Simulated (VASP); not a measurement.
OSZICAR of a VASP run on CuI:

File OSZICAR:
```
       N       E                     dE             d eps       ncg     rms          rms(c)
DAV:   1     0.874453302304E+03    0.87445E+03   -0.33506E+04  1152   0.120E+03
DAV:   2     0.968539560675E+02   -0.77760E+03   -0.74292E+03  1200   0.321E+02
DAV:   3    -0.242352882948E+02   -0.12109E+03   -0.11873E+03  1600   0.150E+02
DAV:   4    -0.342345907988E+02   -0.99993E+01   -0.99309E+01  1800   0.471E+01
DAV:   5    -0.344269950156E+02   -0.19240E+00   -0.19224E+00  1808   0.748E+00    0.126E+01
DAV:   6    -0.339101995859E+02    0.51680E+00   -0.26122E+01  1656   0.649E+01    0.798E+00
DAV:   7    -0.330889149925E+02    0.82128E+00   -0.66981E+00  1480   0.430E+01    0.419E+00
DAV:   8    -0.331742004664E+02   -0.85285E-01   -0.84534E-01  1816   0.765E+00    0.199E+00
DAV:   9    -0.330981337356E+02    0.76067E-01   -0.41064E-01  1728   0.111E+01    0.647E-01
DAV:  10    -0.331009926431E+02   -0.28589E-02   -0.70455E-02  1632   0.467E+00    0.319E-01
DAV:  11    -0.331016973354E+02   -0.70469E-03   -0.58040E-03  1736   0.931E-01    0.193E-01
DAV:  12    -0.331019064799E+02   -0.20914E-03   -0.18209E-03  1656   0.106E+00    0.893E-02
DAV:  13    -0.331018900380E+02    0.16442E-04   -0.80986E-04  1608   0.798E-01    0.428E-02
DAV:  14    -0.331019259476E+02   -0.35910E-04   -0.26687E-04  1568   0.191E-01    0.347E-02
DAV:  15    -0.331019948090E+02   -0.68861E-04   -0.86904E-05  1240   0.271E-01    0.232E-02
DAV:  16    -0.331021307665E+02   -0.13596E-03   -0.13343E-04  1480   0.155E-01    0.286E-02
DAV:  17    -0.331021231945E+02    0.75720E-05   -0.44515E-06   896   0.263E-02
   1 F= -.33102123E+02 E0= -.33102123E+02  d E =-.331021E+02
       N       E                     dE             d eps       ncg     rms          rms(c)
DAV:   1    -0.331033294457E+02   -0.11987E-02   -0.49427E-01  1232   0.272E+00    0.113E-01
DAV:   2    -0.331040338716E+02   -0.70443E-03   -0.74547E-03  1768   0.774E-01    0.681E-02
DAV:   3    -0.331039881526E+02    0.45719E-04   -0.68575E-04  1376   0.620E-01    0.317E-02
DAV:   4    -0.331040060746E+02   -0.17922E-04   -0.12490E-04  1408   0.203E-01    0.212E-02
DAV:   5    -0.331040215521E+02   -0.15478E-04   -0.15478E-05   816   0.104E-01    0.164E-02
DAV:   6    -0.331040698889E+02   -0.48337E-04   -0.22370E-05   984   0.850E-02    0.111E-02
DAV:   7    -0.331040810045E+02   -0.11116E-04   -0.19970E-05   864   0.842E-02    0.387E-03
DAV:   8    -0.331040886798E+02   -0.76753E-05   -0.82751E-06   816   0.318E-02
   2 F= -.33104089E+02 E0= -.33104089E+02  d E =-.196549E-02
       N       E                     dE             d eps       ncg     rms          rms(c)
DAV:   1    -0.330988259458E+02    0.52551E-02   -0.44349E+00  1216   0.820E+00    0.366E-01
DAV:   2    -0.331074633596E+02   -0.86374E-02   -0.96993E-02  1784   0.272E+00    0.259E-01
DAV:   3    -0.331063671736E+02    0.10962E-02   -0.78003E-03  1512   0.192E+00    0.106E-01
DAV:   4    -0.331064003786E+02   -0.33205E-04   -0.15916E-03  1632   0.626E-01    0.674E-02
DAV:   5    -0.331063881983E+02    0.12180E-04   -0.25661E-04  1440   0.448E-01    0.517E-02
DAV:   6    -0.331063970728E+02   -0.88744E-05   -0.13421E-04  1536   0.138E-01    0.342E-02
DAV:   7    -0.331063898399E+02    0.72328E-05   -0.13946E-04  1480   0.161E-01    0.797E-03
DAV:   8    -0.331063919773E+02   -0.21374E-05   -0.67195E-06   784   0.610E-02
   3 F= -.33106392E+02 E0= -.33106392E+02  d E =-.426878E-02
       N       E                     dE             d eps       ncg     rms          rms(c)
DAV:   1    -0.331067353709E+02   -0.34553E-03   -0.94116E-01  1224   0.371E+00    0.112E-01
DAV:   2    -0.331080445562E+02   -0.13092E-02   -0.14507E-02  1720   0.101E+00    0.965E-02
DAV:   3    -0.331079079019E+02    0.13665E-03   -0.10694E-03  1544   0.539E-01    0.397E-02
DAV:   4    -0.331079099317E+02   -0.20298E-05   -0.12028E-04  1344   0.196E-01    0.294E-02
DAV:   5    -0.331079097192E+02    0.21251E-06   -0.25638E-05   880   0.162E-01
   4 F= -.33107910E+02 E0= -.33107910E+02  d E =-.151774E-02
       N       E                     dE             d eps       ncg     rms          rms(c)
DAV:   1    -0.330955361977E+02    0.12374E-01   -0.84448E+00  1216   0.112E+01    0.363E-01
DAV:   2    -0.331127157943E+02   -0.17180E-01   -0.18833E-01  1728   0.356E+00    0.326E-01
DAV:   3    -0.331110800027E+02    0.16358E-02   -0.11103E-02  1536   0.221E+00    0.145E-01
DAV:   4    -0.331110064260E+02    0.73577E-04   -0.17956E-03  1736   0.740E-01    0.100E-01
DAV:   5    -0.331109724543E+02    0.33972E-04   -0.33688E-04  1368   0.416E-01    0.740E-02
DAV:   6    -0.331109488589E+02    0.23595E-04   -0.28899E-04  1768   0.191E-01    0.376E-02
DAV:   7    -0.331109298260E+02    0.19033E-04   -0.15844E-04  1312   0.194E-01    0.905E-03
DAV:   8    -0.331109300913E+02   -0.26525E-06   -0.14988E-05   704   0.932E-02
   5 F= -.33110930E+02 E0= -.33110930E+02  d E =-.453811E-02
       N       E                     dE             d eps       ncg     rms          rms(c)
DAV:   1    -0.330425728960E+02    0.68357E-01   -0.34024E+01  1216   0.231E+01    0.705E-01
DAV:   2    -0.331164941450E+02   -0.73921E-01   -0.78812E-01  1728   0.648E+00    0.548E-01
DAV:   3    -0.331121112874E+02    0.43829E-02   -0.30957E-02  1624   0.401E+00    0.268E-01
DAV:   4    -0.331117642964E+02    0.34699E-03   -0.42944E-03  1752   0.117E+00    0.194E-01
DAV:   5    -0.331115048679E+02    0.25943E-03   -0.96074E-04  1664   0.605E-01    0.134E-01
DAV:   6    -0.331113162927E+02    0.18858E-03   -0.10346E-03  1744   0.453E-01    0.504E-02
DAV:   7    -0.331112858022E+02    0.30490E-04   -0.36207E-04  1472   0.349E-01    0.128E-02
DAV:   8    -0.331112897088E+02   -0.39066E-05   -0.62622E-05  1256   0.103E-01
   6 F= -.33111290E+02 E0= -.33111290E+02  d E =-.489773E-02
       N       E                     dE             d eps       ncg     rms          rms(c)
DAV:   1    -0.331009038947E+02    0.10382E-01   -0.61952E+00  1216   0.960E+00    0.304E-01
DAV:   2    -0.331132758434E+02   -0.12372E-01   -0.13604E-01  1728   0.324E+00    0.293E-01
DAV:   3    -0.331120612768E+02    0.12146E-02   -0.80792E-03  1392   0.205E+00    0.136E-01
DAV:   4    -0.331119834547E+02    0.77822E-04   -0.17428E-03  1792   0.605E-01    0.849E-02
DAV:   5    -0.331119521536E+02    0.31301E-04   -0.26887E-04  1344   0.366E-01    0.652E-02
DAV:   6    -0.331119376889E+02    0.14465E-04   -0.16707E-04  1656   0.207E-01    0.435E-02
DAV:   7    -0.331119112916E+02    0.26397E-04   -0.19354E-04  1432   0.213E-01    0.703E-03
DAV:   8    -0.331119108951E+02    0.39657E-06   -0.83083E-06   720   0.685E-02
   7 F= -.33111911E+02 E0= -.33111911E+02  d E =-.551892E-02
       N       E                     dE             d eps       ncg     rms          rms(c)
DAV:   1    -0.331107536547E+02    0.11576E-02   -0.16039E+00  1200   0.481E+00    0.184E-01
DAV:   2    -0.331139130108E+02   -0.31594E-02   -0.35167E-02  1712   0.164E+00    0.137E-01
DAV:   3    -0.331136563230E+02    0.25669E-03   -0.25490E-03  1408   0.119E+00    0.633E-02
DAV:   4    -0.331136646737E+02   -0.83507E-05   -0.43126E-04  1776   0.331E-01    0.457E-02
DAV:   5    -0.331136618997E+02    0.27740E-05   -0.51243E-05  1088   0.133E-01
   8 F= -.33113662E+02 E0= -.33113662E+02  d E =-.175100E-02
       N       E                     dE             d eps       ncg     rms          rms(c)
DAV:   1    -0.330820991703E+02    0.31566E-01   -0.14437E+01  1200   0.147E+01    0.546E-01
DAV:   2    -0.331180478395E+02   -0.35949E-01   -0.38431E-01  1680   0.468E+00    0.378E-01
DAV:   3    -0.331160701773E+02    0.19777E-02   -0.17596E-02  1504   0.331E+00    0.190E-01
DAV:   4    -0.331160234544E+02    0.46723E-04   -0.26905E-03  1776   0.859E-01    0.135E-01
DAV:   5    -0.331159399493E+02    0.83505E-04   -0.42010E-04  1760   0.322E-01    0.916E-02
DAV:   6    -0.331158887099E+02    0.51239E-04   -0.43616E-04  1832   0.314E-01    0.404E-02
DAV:   7    -0.331158692639E+02    0.19446E-04   -0.14449E-04  1568   0.266E-01    0.131E-02
DAV:   8    -0.331158717076E+02   -0.24438E-05   -0.44160E-05  1072   0.991E-02
   9 F= -.33115872E+02 E0= -.33115872E+02  d E =-.396081E-02
       N       E                     dE             d eps       ncg     rms          rms(c)
DAV:   1    -0.331156279138E+02    0.24135E-03   -0.16411E-01  1200   0.154E+00    0.530E-02
DAV:   2    -0.331159035600E+02   -0.27565E-03   -0.29923E-03  1712   0.549E-01    0.387E-02
DAV:   3    -0.331158879951E+02    0.15565E-04   -0.19176E-04  1408   0.399E-01    0.202E-02
DAV:   4    -0.331158873425E+02    0.65255E-06   -0.20541E-05   792   0.678E-02
  10 F= -.33115887E+02 E0= -.33115887E+02  d E =-.397645E-02
       N       E                     dE             d eps       ncg     rms          rms(c)
DAV:   1    -0.331153993087E+02    0.48869E-03   -0.67531E-01  1208   0.314E+00    0.982E-02
DAV:   2    -0.331164352744E+02   -0.10360E-02   -0.11364E-02  1720   0.961E-01    0.740E-02
DAV:   3    -0.331163700904E+02    0.65184E-04   -0.91957E-04  1408   0.724E-01    0.360E-02
DAV:   4    -0.331163697626E+02    0.32778E-06   -0.14781E-04  1512   0.203E-01    0.241E-02
DAV:   5    -0.331163694775E+02    0.28504E-06   -0.18871E-05   720   0.960E-02
  11 F= -.33116369E+02 E0= -.33116369E+02  d E =-.482135E-03
```

Q: Which electronic solver shows in the log?

A: It is blocked Davidson (ALGO = Normal, or the opening steps of other solvers). The INCAR had ALGO = Normal.

Q: Can the final energy be trusted as converged?

A: The run converged. It stopped with EDIFF = 1E-5, NELM = 100, NSW = 120 and EDIFFG = -0.03 after 11 ionic steps (PBE GGA, plane waves, VASP's PBE PAW potentials (set 64)).

The cell is a thin slab with vacuum, built from CuI (zinc blende): (110) face.
